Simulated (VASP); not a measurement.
Consider the following.

```
AuCu3
1.0
    3.75000     0.00000     0.00000
    0.00000     3.75000     0.00000
    0.00000     0.00000     3.75000
Cu Au
3 1
Direct
  0.00000   0.50000   0.50000
  0.50000   0.00000   0.50000
  0.50000   0.50000   0.00000
  0.00000   0.00000   0.00000
```

All values below come from PBE GGA + U (Dudarev), VASP's PBE PAW potentials (set 64) (plane waves; VASP). Run with 400 eV cut-off, 7×7×7 Γ-centred mesh, first-order Methfessel-Paxton smearing of 0.10 eV, potentials Cu Au, U − J: Cu 2.00 eV.

Q: Give the stress tensor in GPa (positive for a compressed cell).

A: 
```
2.40  0.00  0.00
0.00  2.40  0.00
0.00  0.00  2.40
```
The pressure is its mean diagonal, 2.40 GPa.

The compound is Cu3Au in the L1_2 structure. The cell was not relaxed at this level. The run is one of a series of settings (LDAU = .TRUE., LDAUJ = 0 0, LDAUL = 2 -1, LDAUTYPE = 2, LDAUU = 2.0 0 against the base run), some of them coarse on purpose.
